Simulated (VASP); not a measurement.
Consider the following.

```xyz
3
Lattice="3.3191 0.0000 0.0000 -1.6595 2.8744 0.0000 0.0000 0.0000 7.6703" Properties=species:S:1:pos:R:3 pbc="T T T"
Mo     0.0000     0.0000     0.0000
Se     0.0000     1.9163     1.6702
Se     0.0000     1.9163     6.0001
```

These are modified Becke-Johnson potential (mBJ), VASP's PBE PAW potentials (set 64) (plane waves; VASP) values and carry that method's errors. Settings: 400 eV cut-off, 6×6×2 Γ-centred mesh, Gaussian smearing of 0.050 eV, potentials Mo_sv Se.

mBJ is a potential without an energy functional, so only the levels count. Without a dispersion term in the relaxation, distances and binding between the weakly bound layers, chains or molecules are unreliable, and so is what depends on them.

**Question.** Predict the band gap (over mesh and band path) with the smallest direct gap where there is one.

**Answer.** 
| Property | Result |
|---|---|
| band gap (over mesh and band path) | 1.42 eV |
| smallest direct gap (over mesh and band path) | 1.43 eV |

The absolute energy has meaning only against runs of the same code, potentials and settings.

The structure comes from a computed database's MoSe2 entry (P-6m2); how it stands against other phases isn't given here. It was relaxed first, which changed the volume by -56 %. The cell's shape comes from a PBE relaxation.
